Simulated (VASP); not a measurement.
All values below come from LDA (Ceperley-Alder, Perdew-Zunger), VASP's LDA PAW potentials (set 64) (plane waves; VASP).

A VASP calculation is set up with these files.

**KPOINTS_OPT**
```
k-points along high-symmetry lines
15
Line-mode
Reciprocal
  0.000000   0.000000   0.000000 ! GAMMA
  0.500000   0.500000   0.000000 ! S

  0.000000   0.000000   0.000000 ! GAMMA
  0.000000   0.000000   0.500000 ! Z

  0.000000   0.000000   0.000000 ! GAMMA
  0.500000   0.000000   0.000000 ! X

  0.000000   0.000000   0.000000 ! GAMMA
  0.000000   0.500000   0.000000 ! Y

  0.000000   0.000000   0.000000 ! GAMMA
  0.500000   0.000000   0.500000 ! U

  0.000000   0.000000   0.000000 ! GAMMA
  0.000000   0.500000   0.500000 ! T

  0.500000   0.500000   0.000000 ! S
  0.500000   0.500000   0.500000 ! R

  0.000000   0.000000   0.500000 ! Z
  0.500000   0.500000   0.500000 ! R
```

File KPOINTS:
```
Automatic mesh
0
Gamma
5 5 4
0 0 0
```

File POSCAR:
```
Sn
1
    4.6639329428     0.0000000000     0.0000000000
    0.0000000000     4.6177553889     0.0000000000
    0.0000000000     0.0000000000     6.3459088023
Sn
4
Direct
  0.0000000000   0.0000000000   0.0008703072
  0.5000000000   0.0000000000   0.2491296928
  0.5000000000   0.5000000000   0.5008703072
  0.0000000000   0.5000000000   0.7491296928
```

**INCAR**
```
ENCUT=400
LASPH=.TRUE.
EDIFF=1E-6   ! SCF stop (eV)
ALGO=Normal   ! blocked Davidson
LORBIT=11
NELM=100   ! most electronic steps
ISMEAR=0   ! Gaussian
ISIF=2
SIGMA=0.05   ! width (eV)
LMAXMIX=4   ! l cut-off of mixed one-centre charges
LREAL=.FALSE.   ! projection in real space or not
LCHARG=.FALSE.
PREC=Accurate
LWAVE=.TRUE.
SYSTEM=Sn
```

POTCAR, in this order: Sn_d (LDA.64 set). Program: vasp_std.

The run wrote:

### OUTCAR
```
 ion  position               nearest neighbor table
   1  0.000  0.000  0.001-   4 2.81   4 2.81   2 2.81   2 2.81
   2  0.500  0.000  0.249-   3 2.81   3 2.81   1 2.81   1 2.81
   3  0.500  0.500  0.501-   2 2.81   2 2.81   4 2.81   4 2.81
   4  0.000  0.500  0.749-   1 2.81   1 2.81   3 2.81   3 2.81
  LATTYP: Found a simple orthorhombic cell.
 ALAT       =     4.6177553889
 B/A-ratio  =     1.0100000000
 C/A-ratio  =     1.3742410041
 Subroutine PRICEL returns following result:
  LATTYP: Found a body centered orthorhombic cell.
 ALAT       =     4.6177553889
 B/A-ratio  =     1.0100000000
 C/A-ratio  =     1.3742410041
 Subroutine GETGRP returns: Found  8 space group operations
The static configuration has the point symmetry C_2v.
 The point group associated with its full space group is D_2h.
The dynamic configuration has the point symmetry C_2v.
 Subroutine INISYM returns: Found  8 space group operations
 Subroutine IBZKPT returns following result:
 Found     27 irreducible k-points:

 Following reciprocal coordinates:
            Coordinates               Weight
  0.000000  0.000000  0.000000      1.000000
...
```

File OSZICAR:
```
       N       E                     dE             d eps       ncg     rms          rms(c)
DAV:   1     0.514493096465E+03    0.51449E+03   -0.25234E+04  1782   0.214E+03
DAV:   2     0.505207309447E+02   -0.46397E+03   -0.46023E+03  1790   0.540E+02
DAV:   3    -0.153402908189E+02   -0.65861E+02   -0.65327E+02  2099   0.195E+02
DAV:   4    -0.180000662313E+02   -0.26598E+01   -0.26544E+01  2007   0.460E+01
DAV:   5    -0.180898598688E+02   -0.89794E-01   -0.89788E-01  2692   0.798E+00    0.465E+00
DAV:   6    -0.179175801849E+02    0.17228E+00   -0.91707E-02  2230   0.279E+00    0.267E+00
DAV:   7    -0.178300583252E+02    0.87522E-01   -0.16027E-01  1900   0.278E+00    0.210E-01
DAV:   8    -0.178315256865E+02   -0.14674E-02   -0.13093E-02  2183   0.112E+00    0.875E-02
DAV:   9    -0.178317042114E+02   -0.17852E-03   -0.48479E-04  2539   0.131E-01    0.307E-02
DAV:  10    -0.178316971887E+02    0.70227E-05   -0.47712E-05  2192   0.632E-02    0.780E-03
DAV:  11    -0.178316978935E+02   -0.70480E-06   -0.40073E-06  1585   0.136E-02
   1 F= -.17831698E+02 E0= -.17831638E+02  d E =-.119652E-03
       N       E                     dE             ncg
       N       E                     dE             ncg
       N       E                     dE             ncg
       N       E                     dE             ncg
       N       E                     dE             ncg
```

**OUTCAR**
```
------------------------ aborting loop because EDIFF is reached ----------------------------------------
  FORCE on cell =-STRESS in cart. coord.  units (eV):
  Direction    XX          YY          ZZ          XY          YZ          ZX
  --------------------------------------------------------------------------------------
  Total       -0.6151619     -0.0936698     -0.0327992      0.0000000      0.0000000      0.0000000
  in kB       -7.2114565     -1.0980776     -0.3845004      0.0000000      0.0000000      0.0000000
  external PRESSURE =      -2.8980115 kB  Pullay stress =       0.0000000 kB
  volume of cell :      136.67
      direct lattice vectors                 reciprocal lattice vectors
     4.663932943  0.000000000  0.000000000     0.214411316  0.000000000  0.000000000
     0.000000000  4.617755389  0.000000000     0.000000000  0.216555429  0.000000000
     0.000000000  0.000000000  6.345908802     0.000000000  0.000000000  0.157581842
 POSITION                                       TOTAL-FORCE (eV/Angst)
 -----------------------------------------------------------------------------------
      0.00000      0.00000      0.00552         0.000000     -0.000000      0.000010
      2.33197      0.00000      1.58095         0.000000     -0.000000     -0.000010
      2.33197      2.30888      3.17848        -0.000000      0.000000      0.000010
      0.00000      2.30888      4.75391         0.000000     -0.000000     -0.000010
 -----------------------------------------------------------------------------------
    total drift:                                0.000000     -0.000000     -0.000000
  FREE ENERGIE OF THE ION-ELECTRON SYSTEM (eV)
  ---------------------------------------------------
  free  energy   TOTEN  =       -17.8316978935 eV

  energy  without entropy=      -17.8315782416  energy(sigma->0) =      -17.83163807

 total charge

# of ion       s       p       d       tot
------------------------------------------
    1        1.176   1.219   9.967  12.362
    2        1.176   1.219   9.967  12.362
    3        1.176   1.219   9.967  12.362
    4        1.176   1.219   9.967  12.362
--------------------------------------------------
tot          4.705   4.876  39.868  49.449
```
(Selected blocks of OUTCAR.)

The compound is Sn in the diamond structure, grey tin, stable below 13 °C. This cell is a periodic model of a (001) film held at a nominal in-plane strain of +1 % along x and 0 % along y. The strain is counted from an in-plane length of 4.618 Å, not from the cubic starting cell (a = b = 4.588 Å, c = 6.489 Å in this setting), so the cell is further from cubic than the nominal strain suggests. The 5×5×4 mesh is coarse for a gapless solid, and the stresses should not be read as converged values for grey tin at 1 % strain.
